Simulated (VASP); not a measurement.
# SrSnAu (P1) in VASP: further runs

Aim: see how the results for SrSnAu move with the level of theory and the settings. Levels: r2SCAN, PBEsol. Tasks: single point.

Everything below comes from runs of VASP 6.6.1. Logs are shortened: lines on timing, memory, paths and dates and some standing lists are left out, and cuts for length are marked.

**1. The cell of the first run**

The typed cell holds 6 atoms: a = 4.655 Å, b = 4.652 Å, c = 8.597 Å, α = 89.90°, β = 89.75°, γ = 59.90°.

**2. Single point, r2SCAN**

The input, POSCAR:

```
SrSnAu
1.0
    2.3250788700      4.0332510500      0.0103248400
   -2.3216650600      4.0312800100      0.0042300300
    0.0110288500      0.0152062500      8.5971549800
Sr Au Sn
2 2 2
Direct
    0.3164190000      0.3534810000      0.2402520000
    0.6243110000      0.6954380000      0.7578550000
    0.0025220000      0.9893030000      0.9990910000
    0.0125430000      0.0042460000      0.4987040000
    0.3500820000      0.3170370000      0.7514600000
    0.6788190000      0.6674230000      0.2502000000
```

The input, INCAR.step1:

```
PREC = Accurate ; ENCUT = 520
ISMEAR = -1 ; SIGMA = 0.1
LREAL = False ; LASPH = True
NELM = 100 ; NBANDS = 44
GGA = PE ; ALGO = Normal
EDIFF = 1E-4 ; LWAVE = True
LCHARG = False
```

The input, INCAR.step2:

```
PREC = Accurate ; ENCUT = 520
EDIFF = 1E-6 ; ISMEAR = -1
SIGMA = 0.1 ; LREAL = False
LASPH = True ; NELM = 100
ALGO = Normal ; ISIF = 2
LWAVE = False ; LCHARG = False
METAGGA = R2SCAN ; LMIXTAU = True
NBANDS = 44 ; ISTART = 1
```

The input, KPOINTS:

```
Automatic mesh
0
Gamma
  5 5 2
  0 0.5 0
```

Potentials or basis: VASP PAW PBE potentials, release 64 (Sr_sv, Au, Sn_d).

Run with:

```console
> cat potpaw_PBE.64/Sr_sv/POTCAR potpaw_PBE.64/Au/POTCAR potpaw_PBE.64/Sn_d/POTCAR > POTCAR
> cp INCAR.step1 INCAR
> mpirun -np 1 vasp_std > vasp.out
> cp INCAR.step2 INCAR
> mpirun -np 1 vasp_std > vasp.out
```

OUTCAR:

```text
PREC = Accurate
   ENCUT = 520
   EDIFF = 1E-6
   ISMEAR = -1
   LREAL = False
   LASPH = True
   NELM = 100
   ISIF = 2
   METAGGA = R2SCAN
   ISTART = 1

 ion  position               nearest neighbor table
   1  0.316  0.353  0.240-   6 2.57   6 2.73   6 2.76   3 3.29   4 3.44   3 3.44   4 3.44   3 3.45
                             4 3.58   5 4.21   5 4.40   2 4.90   2 4.92   2 5.01
   2  0.624  0.695  0.758-   5 2.51   5 2.64   5 2.92   3 3.25   4 3.33   3 3.42   3 3.52   4 3.57
                             4 3.58   6 4.24   6 4.37   1 4.90   1 4.92   1 5.01
   3  0.003  0.989  0.999-   2 3.25   1 3.29   6 3.38   5 3.39   2 3.42   1 3.44   5 3.44   1 3.45
                             5 3.45   6 3.48   6 3.48   2 3.52
   4  0.013  0.004  0.499-   2 3.33   5 3.41   6 3.42   6 3.42   5 3.44   1 3.44   1 3.44   6 3.45
                             5 3.52   2 3.57   1 3.58   2 3.58
   5  0.350  0.317  0.751-   2 2.51   2 2.64   2 2.92   3 3.39   4 3.41   4 3.44   3 3.44   3 3.45
                             4 3.52   1 4.21   1 4.40
   6  0.679  0.667  0.250-   1 2.57   1 2.73   1 2.76   3 3.38   4 3.42   4 3.42   4 3.45   3 3.48
                             3 3.48   2 4.24   2 4.37

  Warning from LATTYP: Got some problem with cell dimensions!
  Tried to take original basis but could not verify dimensions!
  LATTYP: Found a triclinic cell.
 ALAT       =     4.6554497512
 B/A-ratio  =     0.9981309204
 C/A-ratio  =     1.8466906446
 COS(alpha) =     0.0025952207
 COS(beta)  =     0.0043908419
 COS(gamma) =     0.4998015523

  Lattice vectors:

 A1 = (  -2.3250788700,  -4.0332510500,  -0.0103248400)
 A2 = (  -4.6467439300,  -0.0019710400,  -0.0060948100)
 A3 = (  -0.0110288500,  -0.0152062500,  -8.5971549800)

Analysis of symmetry for initial positions (statically):
=====================================================================
 Subroutine PRICEL returns:
 Original cell was already a primitive cell.

 Routine SETGRP: Setting up the symmetry group for a
 triclinic supercell.

 Subroutine GETGRP returns: Found  1 space group operations
 (whereof  1 operations were pure point group operations)
 out of a pool of  2 trial point group operations.

The static configuration has the point symmetry C_1 .

Analysis of symmetry for dynamics (positions and initial velocities):
=====================================================================
 Subroutine PRICEL returns:
 Original cell was already a primitive cell.

 Routine SETGRP: Setting up the symmetry group for a
 triclinic supercell.

 Subroutine GETGRP returns: Found  1 space group operations
 (whereof  1 operations were pure point group operations)
 out of a pool of  2 trial point group operations.

The dynamic configuration has the point symmetry C_1 .

 Subroutine INISYM returns: Found  1 space group operations
 (whereof  1 operations are pure point group operations),
 and found     1 'primitive' translations

----------------------------------------------------------------------------------------

                                     Primitive cell

  volume of cell :     161.0833

  direct lattice vectors                    reciprocal lattice vectors
     2.325078870  4.033251050  0.010324840     0.215152546  0.123909588 -0.000495174
    -2.321665060  4.031280010  0.004230030    -0.215257167  0.124090789  0.000056656
     0.011028850  0.015206250  8.597154980    -0.000152477 -0.000209866  0.116318116

  length of vectors
     4.655449751  4.652028059  8.597175502     0.248283002  0.248463629  0.116318406

  position of ions in fractional coordinates (direct lattice)
     0.316419000  0.353481000  0.240252000
     0.624311000  0.695438000  0.757855000
     0.002522000  0.989303000  0.999091000
     0.012543000  0.004246000  0.498704000
     0.350082000  0.317037000  0.751460000
     0.678819000  0.667423000  0.250200000

  ion indices of the primitive-cell ions
   primitive index   ion index
                 1           1
                 2           2
                 3           3
                 4           4
                 5           5
                 6           6

----------------------------------------------------------------------------------------

 KPOINTS: Automatic mesh

Automatic generation of k-mesh.
 Grid dimensions read from file:
 generate k-points for:    5    5    2

 Generating k-lattice:

  Cartesian coordinates                     Fractional coordinates (reciprocal lattice)
     0.043030509  0.024781918 -0.000099035     0.200000000 -0.000000000  0.000000000
    -0.043051433  0.024818158  0.000011331    -0.000000000  0.200000000  0.000000000
    -0.000076239 -0.000104933  0.058159058     0.000000000  0.000000000  0.500000000

  Length of vectors
     0.049656600  0.049692726  0.058159203

  Shift w.r.t. Gamma in fractional coordinates (k-lattice)
     0.000000000  0.500000000  0.000000000

 Subroutine IBZKPT returns following result:
 ===========================================

 Found     26 irreducible k-points:

 Following reciprocal coordinates:
            Coordinates               Weight
 -0.000000  0.100000 -0.000000      2.000000
  0.200000  0.100000  0.000000      2.000000
  0.400000  0.100000  0.000000      2.000000
 -0.400000  0.100000 -0.000000      2.000000
 -0.200000  0.100000 -0.000000      2.000000
  0.000000  0.300000 -0.000000      2.000000
[... 16 lines left out ...]
 -0.200000  0.300000  0.500000      2.000000
  0.000000  0.500000  0.500000      1.000000
 [... further k-points ...]
   k-points           NKPTS =     26   k-points in BZ     NKDIM =     26   number of bands    NBANDS=     44
   number of dos      NEDOS =    301   number of ions     NIONS =      6
   total plane-waves  NPLWV =  82944
   dimension x,y,z NGX =    36 NGY =   36 NGZ =   64
   dimension x,y,z NGXF=    72 NGYF=   72 NGZF=  128
   ions per type =               2   2   2
   NGX,Y,Z   is equivalent  to a cutoff of  12.86, 12.87, 12.38 a.u.
   NGXF,Y,Z  is equivalent  to a cutoff of  25.71, 25.73, 24.75 a.u.
 SYSTEM =  unknown system
   PREC   = accura    normal or accurate (medium, high low for compatibility)
   ISTART =      1    job   : 0-new  1-cont  2-samecut
   ICHARG =      0    charge: 1-file 2-atom 10-const
   ISPIN  =      1    spin polarized calculation?
   LNONCOLLINEAR =      F non collinear calculations
   LSORBIT =      F    spin-orbit coupling
   LASPH  =      T    aspherical Exc in radial PAW
   ENCUT  =  520.0 eV  38.22 Ry    6.18 a.u.   8.66  8.65 15.99*2*pi/ulx,y,z
   NELM   =    100;   NELMIN=  2; NELMDL=  0     # of ELM steps
   EDIFF  = 0.1E-05   stopping-criterion for ELM
   LREAL  =      F    real-space projection
   EDIFFG = 0.1E-04   stopping-criterion for IOM
   NSW    =      0    number of steps for IOM
   IBRION =     -1    ionic relax: 0-MD 1-quasi-New 2-CG
   NFREE  =      0    steps in history (QN), initial steepest desc. (CG)
   ISIF   =      2    stress and relaxation
   ISYM   =      2    0-nonsym 1-usesym 2-fastsym
   POTIM  = 0.5000    time-step for ionic-motion
   TEBEG  =    0.0;   TEEND  =   0.0 temperature during run
   PSTRESS=    0.0 pullay stress
   NELECT =      70.0000    total number of electrons
   NUPDOWN=      -1.0000    fix difference up-down
   EMIN   =  10.00;   EMAX   =-10.00  energy-range for DOS
   EFERMI =   0.00;   METHOD = LEGACY
   ISMEAR =    -1;   SIGMA  =   0.10  broadening in eV -4-tet -1-fermi 0-gaus
   EFERMI_NEDOS =   21; number of points for ismear=-14 and -15
   IALGO  =     38    algorithm
   IMIX   =      4    mixing-type and parameters
     AMIX     =   0.40;   BMIX     =  1.00
     AMIX_MAG =   1.60;   BMIX_MAG =  1.00
  volume/ion in A,a.u.               =      26.85       181.17
  Fermi-wavevector in a.u.,A,eV,Ry     =   1.240007  2.343273 20.920545  1.537617
  Thomas-Fermi vector in A             =   2.374466
   LORBIT       =      0    0 simple, 1 ext, 2 COOP (PROOUT), +10 PAW based schemes
   METAGGA = R2SCAN    functional components
   LHFCALC =     F    Hartree Fock is set to
   AEXX    =    0.0000 exact exchange contribution
   IVDW    =     0    specifies the selected vdW correction
   LEPSILON=     F    determine dielectric tensor
   LRPA    =     F    only Hartree local field effects (RPA)
 non-spin polarized calculation
  energy-cutoff  :      520.00
  volume of cell :      161.08
 maximum number of plane-waves:      4362
   NGX = 17   NGY = 17   NGZ = 31

 number of electron      70.0000012 magnetization

 Free energy of the ion-electron system (eV)
  ---------------------------------------------------
  ext. energy  EPLUGINS =         0.00000000
  ---------------------------------------------------
  free energy    TOTEN  =      -177.10093739 eV

  energy without entropy =     -176.93107284  energy(sigma->0) =     -177.01600511

 E-fermi :   5.3122     XC(G=0): -10.6937

 val. band max:        5.3118198194   @ k =  -0.2000   0.1000  -0.0000
 cond. band min:       5.3199274099   @ k =   0.2000   0.5000   0.5000
 fundamental gap:      0.0081075905
 Fermi energy:         5.3122328815

 k-point     1 :      -0.0000    0.1000   -0.0000
  band No.  band energies     occupation
      1     -31.2602      2.00000
      2     -31.1714      2.00000
      3     -17.2623      2.00000
      4     -17.1621      2.00000
      5     -17.1227      2.00000
      6     -17.0543      2.00000
[... 36 lines left out ...]
     43      10.0350      0.00000
     44      10.1717      0.00000

 k-point     2 :       0.2000    0.1000    0.0000
  band No.  band energies     occupation
      1     -31.2593      2.00000
      2     -31.1698      2.00000
      3     -17.2621      2.00000
      4     -17.1450      2.00000
      5     -17.1091      2.00000
      6     -17.0385      2.00000
[... 36 lines left out ...]
     43      10.1497      0.00000
     44      10.4431      0.00000

 k-point     3 :       0.4000    0.1000    0.0000
  band No.  band energies     occupation
      1     -31.2561      2.00000
      2     -31.1650      2.00000
      3     -17.2355      2.00000
      4     -17.1046      2.00000
      5     -17.0500      2.00000
      6     -16.9949      2.00000
[... 36 lines left out ...]
     43       9.7253      0.00000
     44      10.3673      0.00000

 k-point     4 :      -0.4000    0.1000   -0.0000
  band No.  band energies     occupation
      1     -31.2551      2.00000
      2     -31.1636      2.00000
      3     -17.2193      2.00000
      4     -17.0966      2.00000
      5     -17.0275      2.00000
      6     -16.9818      2.00000
[... 882 lines left out ...]
     43       9.8924      0.00000
     44      10.0091      0.00000

 k-point    23 :      -0.2000    0.3000    0.5000
  band No.  band energies     occupation
      1     -31.2521      2.00000
      2     -31.1645      2.00000
      3     -17.2304      2.00000
      4     -17.0686      2.00000
      5     -17.0575      2.00000
      6     -16.9644      2.00000
[... 36 lines left out ...]
     43       9.8647      0.00000
     44      10.0682      0.00000

 k-point    24 :       0.0000    0.5000    0.5000
  band No.  band energies     occupation
      1     -31.2503      2.00000
      2     -31.1651      2.00000
      3     -17.2299      2.00000
      4     -17.0719      2.00000
      5     -17.0572      2.00000
      6     -16.9569      2.00000
[... 36 lines left out ...]
     43       9.6176      0.00000
     44       9.8311      0.00000

 [... further k-points ...]

------------------------ aborting loop because EDIFF is reached ----------------------------------------

  FORCE on cell =-STRESS in cart. coord.  units (eV):
  Direction    XX          YY          ZZ          XY          YZ          ZX
  --------------------------------------------------------------------------------------
  -------------------------------------------------------------------------------------
  Total       22.2734226     21.7669022    -10.5903239     -3.0873605     -0.1045652      0.0657573
  in kB      221.5374306    216.4994430   -105.3341994    -30.7077148     -1.0400335      0.6540397
  external PRESSURE =     110.9008914 kB  Pullay stress =       0.0000000 kB

 VOLUME and BASIS-vectors are now :
 -----------------------------------------------------------------------------
  energy-cutoff  :      520.00
  volume of cell :      161.08
      direct lattice vectors                 reciprocal lattice vectors
     2.325078870  4.033251050  0.010324840     0.215152546  0.123909588 -0.000495174
    -2.321665060  4.031280010  0.004230030    -0.215257167  0.124090789  0.000056656
     0.011028850  0.015206250  8.597154980    -0.000152477 -0.000209866  0.116318116

 POSITION                                       TOTAL-FORCE (eV/Angst)
 -----------------------------------------------------------------------------------
     -0.08232      2.70483      2.07025         1.654868      0.781597     -0.177867
     -0.15464      5.33303      6.52478         3.172236     -0.062715      0.097104
     -2.27995      4.01352      8.59355        -0.086168     -0.002436     -0.001596
      0.02481      0.07529      4.28758        -0.009483     -0.041814     -0.026445
      0.08620      2.70146      6.46537        -3.052604      0.135652     -0.232739
      0.03153      5.43222      2.16084        -1.678850     -0.810284      0.341542
 -----------------------------------------------------------------------------------
    total drift:                               -0.000177     -0.000512     -0.001759

  FREE ENERGIE OF THE ION-ELECTRON SYSTEM (eV)
  ---------------------------------------------------
  free  energy   TOTEN  =      -177.1009373933 eV

  energy  without entropy=     -176.9310728366  energy(sigma->0) =     -177.01600511
```

It took 4.7 min on 1 thread of Intel Xeon 6975P-C (Granite Rapids), shared host; peak memory 0.4 GiB.

Results:

```
Free energy            : -177.1009 eV
Pressure               : 11.1 GPa
Largest force          : 3.174 eV/Å
Band gap on the k mesh : zero (bands 35 and 36 overlap by 0.74 eV)
```

Forces in eV/Å, atoms in the order of the input:
```
Sr   1.655  0.782 -0.178
Sr   3.172 -0.063  0.097
Au  -0.086 -0.002 -0.002
Au  -0.009 -0.042 -0.026
Sn  -3.053  0.136 -0.233
Sn  -1.679 -0.810  0.342
```

Caveat: the k points lie up to 0.37 Å⁻¹ apart, too coarse for converged energies and pressures of a metal; the PAW data sets were made with another functional, which shifts forces and pressure a little; spin-orbit coupling is left out, which moves the levels of the heavy elements.

**3. Single point, PBEsol**

The input, INCAR:

```
ALGO = Normal
EDIFF = 1E-6
ENCUT = 520
GGA = PS
ISIF = 2
ISMEAR = -1
LASPH = T
LCHARG = F
LREAL = F
LWAVE = F
NBANDS = 44
NELM = 100
PREC = Accurate
SIGMA = 0.1
```

KPOINTS is that of step 2.

POSCAR is that of step 2.

Potentials or basis: VASP PAW PBE potentials, release 64 (Sr_sv, Au, Sn_d).

Run with:

```console
> cat potpaw_PBE.64/Sr_sv/POTCAR potpaw_PBE.64/Au/POTCAR potpaw_PBE.64/Sn_d/POTCAR > POTCAR
> mpirun -np 1 vasp_std > vasp.out
```

Run time: 96 s. Hardware: 1 thread of Intel Xeon 6975P-C (Granite Rapids), shared host; peak memory 0.36 GiB.

Results (log left out):

```yaml
Free_energy: -16.5559 eV
Pressure: 8.7 GPa
Largest_force: 3.065 eV/Å
Band_gap_on_the_k_mesh: zero (bands 35 and 36 overlap by 0.79 eV)
```

Forces in eV/Å, atoms in the order of the input:
```
Sr   1.608  0.758 -0.170
Sr   3.062 -0.079  0.098
Au  -0.082 -0.010  0.000
Au  -0.015 -0.035 -0.029
Sn  -2.950  0.147 -0.218
Sn  -1.624 -0.781  0.318
```

Stress tensor (GPa, compression positive):
```
 19.08  -2.96   0.06
 -2.96  18.58  -0.10
  0.06  -0.10 -11.63
```

Levels at points of the mesh, in eV from the Fermi level:
| k point | band 33 | band 34 | band 35 | band 36 | band 37 | band 38 |
| --- | --- | --- | --- | --- | --- | --- |
| (0.00, 0.50, 0.00) | -1.92 | -1.77 | 0.22 | 1.15 | 1.48 | 1.52 |
| (0.00, 0.50, 0.50) | -0.79 | -0.56 | 0.22 | 0.32 | 0.57 | 0.66 |

Caveat: the k points lie up to 0.37 Å⁻¹ apart, too coarse for converged energies and pressures of a metal; the PAW data sets were made with another functional, which shifts forces and pressure a little; spin-orbit coupling is left out, which moves the levels of the heavy elements.
